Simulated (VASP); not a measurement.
# BePd (P1) in VASP: single point with PBE

Aim: the single point of BePd with PBE.

Program: VASP 6.6.1. These are calculated values, not measurements. Logs are shortened: lines on timing, memory, paths and dates and some standing lists are left out, and cuts for length are marked.

## 1. The cell of the first run

The typed cell holds 2 atoms: a = 2.934 Å, b = 2.778 Å, c = 2.922 Å, α = 89.52°, β = 91.54°, γ = 89.57°.

## 2. Single point, PBE

The input, INCAR:

```
SYSTEM = BePd
PREC = Accurate
ENCUT = 630
EDIFF = 1E-6
ISMEAR = -1
SIGMA = 0.001
LREAL = .FALSE.
LASPH = .TRUE.
NELM = 120
ALGO = Normal
ISIF = 2
LWAVE = .FALSE.
LCHARG = .FALSE.
GGA = PE
NBANDS = 17
GGA_COMPAT = .FALSE.
```

The input, KPOINTS:

```
Automatic mesh
0
Gamma
  6 6 6
  0.5 0.5 0
```

The input, POSCAR:

```
BePd
1.0
    2.9335960000      0.0107720000     -0.0392930000
    0.0107720000      2.7783180000      0.0119890000
   -0.0392930000      0.0119890000      2.9217510000
Be Pd
1 1
Direct
    0.9961150000      0.9920330000      0.0722880000
    0.5019430000      0.5787210000      0.4678570000
```

Potentials or basis: VASP PAW PBE potentials, release 64 (Be, Pd_sv_GW).

Run with:

```sh
$ cat potpaw_PBE.64/Be/POTCAR potpaw_PBE.64/Pd_sv_GW/POTCAR > POTCAR
$ mpirun -np 1 vasp_std > vasp.out
```

OUTCAR:

```text
SYSTEM = BePd
   PREC = Accurate
   ENCUT = 630
   EDIFF = 1E-6
   ISMEAR = -1
   LREAL = .FALSE.
   LASPH = .TRUE.
   NELM = 120
   ISIF = 2
   GGA = PE

 ion  position               nearest neighbor table
   1  0.996  0.992  0.072-   2 2.17   2 2.20   2 2.48   2 2.49
   2  0.502  0.579  0.468-   1 2.17   1 2.20   1 2.48   1 2.49

  LATTYP: Found a triclinic cell.
 ALAT       =     4.0255236728
 B/A-ratio  =     0.6901871596
 C/A-ratio  =     1.0423321636
 COS(alpha) =     0.0005882062
 COS(beta)  =     0.5236243186
 COS(gamma) =     0.6847279663

  Lattice vectors:

 A1 = (   2.9228240000,  -2.7675460000,  -0.0512820000)
 A2 = (  -0.0107720000,  -2.7783180000,  -0.0119890000)
 A3 = (   2.9728890000,  -0.0012170000,  -2.9610440000)

Analysis of symmetry for initial positions (statically):
=====================================================================
 Subroutine PRICEL returns:
 Original cell was already a primitive cell.

 Routine SETGRP: Setting up the symmetry group for a
 triclinic supercell.

 Subroutine GETGRP returns: Found  1 space group operations
 (whereof  1 operations were pure point group operations)
 out of a pool of  2 trial point group operations.

The static configuration has the point symmetry C_1 .

Analysis of symmetry for dynamics (positions and initial velocities):
=====================================================================
 Subroutine PRICEL returns:
 Original cell was already a primitive cell.

 Routine SETGRP: Setting up the symmetry group for a
 triclinic supercell.

 Subroutine GETGRP returns: Found  1 space group operations
 (whereof  1 operations were pure point group operations)
 out of a pool of  2 trial point group operations.

The dynamic configuration has the point symmetry C_1 .

 Subroutine INISYM returns: Found  1 space group operations
 (whereof  1 operations are pure point group operations),
 and found     1 'primitive' translations

----------------------------------------------------------------------------------------

                                     Primitive cell

  volume of cell :      23.8086

[... 79 lines left out ...]
   PREC   = accura    normal or accurate (medium, high low for compatibility)
   ISTART =      0    job   : 0-new  1-cont  2-samecut
   ICHARG =      2    charge: 1-file 2-atom 10-const
   ISPIN  =      1    spin polarized calculation?
   LNONCOLLINEAR =      F non collinear calculations
   LSORBIT =      F    spin-orbit coupling
   LASPH  =      T    aspherical Exc in radial PAW
   ENCUT  =  630.0 eV  46.30 Ry    6.80 a.u.   6.00  5.69  5.98*2*pi/ulx,y,z
   NELM   =    120;   NELMIN=  2; NELMDL= -5     # of ELM steps
   EDIFF  = 0.1E-05   stopping-criterion for ELM
   LREAL  =      F    real-space projection
   EDIFFG = 0.1E-04   stopping-criterion for IOM
   NSW    =      0    number of steps for IOM
   IBRION =     -1    ionic relax: 0-MD 1-quasi-New 2-CG
   NFREE  =      0    steps in history (QN), initial steepest desc. (CG)
   ISIF   =      2    stress and relaxation
   ISYM   =      2    0-nonsym 1-usesym 2-fastsym
   POTIM  = 0.5000    time-step for ionic-motion
   TEBEG  =    0.0;   TEEND  =   0.0 temperature during run
   PSTRESS=    0.0 pullay stress
   NELECT =      20.0000    total number of electrons
   NUPDOWN=      -1.0000    fix difference up-down
   EMIN   =  10.00;   EMAX   =-10.00  energy-range for DOS
   EFERMI =   0.00;   METHOD = LEGACY
   ISMEAR =    -1;   SIGMA  =   0.00  broadening in eV -4-tet -1-fermi 0-gaus
   EFERMI_NEDOS =   21; number of points for ismear=-14 and -15
   IALGO  =     38    algorithm
   IMIX   =      4    mixing-type and parameters
     AMIX     =   0.40;   BMIX     =  1.00
     AMIX_MAG =   1.60;   BMIX_MAG =  1.00
  volume/ion in A,a.u.               =      11.90        80.33
  Fermi-wavevector in a.u.,A,eV,Ry     =   1.544687  2.919035 32.464282  2.386057
  Thomas-Fermi vector in A             =   2.650172
   LORBIT       =      0    0 simple, 1 ext, 2 COOP (PROOUT), +10 PAW based schemes
   GGA     = PE    functional components
   LHFCALC =     F    Hartree Fock is set to
   AEXX    =    0.0000 exact exchange contribution
   IVDW    =     0    specifies the selected vdW correction
   LEPSILON=     F    determine dielectric tensor
   LRPA    =     F    only Hartree local field effects (RPA)
 non-spin polarized calculation
  energy-cutoff  :      630.00
  volume of cell :       23.81
 maximum number of plane-waves:       866
   NGX = 13   NGY = 11   NGZ = 11

 number of electron      19.9999999 magnetization

 Free energy of the ion-electron system (eV)
  ---------------------------------------------------
  ext. energy  EPLUGINS =         0.00000000
  ---------------------------------------------------
  free energy    TOTEN  =        -8.39227838 eV

  energy without entropy =       -8.39224843  energy(sigma->0) =       -8.39226340

 E-fermi :   7.9738     XC(G=0): -12.2031

 val. band max:        7.9728798685   @ k =   0.4167   0.0833   0.0000
 cond. band min:       7.9748893441   @ k =  -0.4167   0.0833   0.0000
 fundamental gap:      0.0020094756
 Fermi energy:         7.9738348512

 k-point     1 :       0.0833    0.0833    0.0000
  band No.  band energies     occupation
      1     -77.1279      2.00000
      2     -42.8655      2.00000
      3     -42.7863      2.00000
      4     -42.7125      2.00000
      5      -0.7385      2.00000
      6       2.8848      2.00000
[... 457 lines left out ...]
      4     -42.7275      2.00000
      5      -0.2895      2.00000
      6       2.9836      2.00000
[... 9 lines left out ...]
     16      23.5556      0.00000
     17      26.7572      0.00000

 [... further k-points ...]

------------------------ aborting loop because EDIFF is reached ----------------------------------------

  FORCE on cell =-STRESS in cart. coord.  units (eV):
  Direction    XX          YY          ZZ          XY          YZ          ZX
  --------------------------------------------------------------------------------------
  -------------------------------------------------------------------------------------
  Total       -0.6479337      0.4352314      0.0263952     -0.1071280     -0.9516630      0.2664313
  in kB      -43.6021560     29.2885366      1.7762444     -7.2090895    -64.0413690     17.9292709
  external PRESSURE =      -4.1791250 kB  Pullay stress =       0.0000000 kB

 VOLUME and BASIS-vectors are now :
 -----------------------------------------------------------------------------
  energy-cutoff  :      630.00
  volume of cell :       23.81
      direct lattice vectors                 reciprocal lattice vectors
     2.933596000  0.010772000 -0.039293000     0.340944982 -0.001341710  0.004590684
     0.010772000  2.778318000  0.011989000    -0.001341710  0.359941654 -0.001495015
    -0.039293000  0.011989000  2.921751000     0.004590684 -0.001495015  0.342328386

 POSITION                                       TOTAL-FORCE (eV/Angst)
 -----------------------------------------------------------------------------------
      2.93004      2.76778      0.18396        -0.091227      1.028159     -1.225386
      1.46035      1.61889      1.35418         0.091227     -1.028159      1.225386
 -----------------------------------------------------------------------------------
    total drift:                               -0.000490      0.001100     -0.003262

  FREE ENERGIE OF THE ION-ELECTRON SYSTEM (eV)
  ---------------------------------------------------
  free  energy   TOTEN  =        -8.3922783760 eV

  energy  without entropy=       -8.3922484300  energy(sigma->0) =       -8.39226340
```

stdout:

```text
POSCAR found type information on POSCAR BePd
 POSCAR found :  2 types and       2 ions
 scaLAPACK will be used
 LDA part: xc-table for (Slater+PW92), standard interpolation
 POSCAR, INCAR and KPOINTS ok, starting setup
 FFT: planning ... GRIDC
 FFT: planning ... GRID_SOFT
 FFT: planning ... GRID
 WAVECAR not read
 entering main loop
```

Run time: 28 s. Hardware: 1 thread of Intel Xeon Platinum 8259CL at 2.50GHz (Skylake/Cascade Lake), shared host; peak memory 0.2 GiB.

What came out:

```
Free energy            : -8.3923 eV
Pressure               : -0.4 GPa
Largest force          : 1.602 eV/Å
Band gap on the k mesh : zero (bands 10 and 11 overlap by 3.28 eV)
```

Forces in eV/Å, atoms in the order of the input:
```
Be  -0.091  1.028 -1.225
Pd   0.091 -1.028  1.225
```

Caveat: the k points lie up to 0.38 Å⁻¹ apart, too coarse for converged energies and pressures of a metal; forces of over 1 eV/Å act on the atoms, so gaps and moduli don't describe the material at rest.
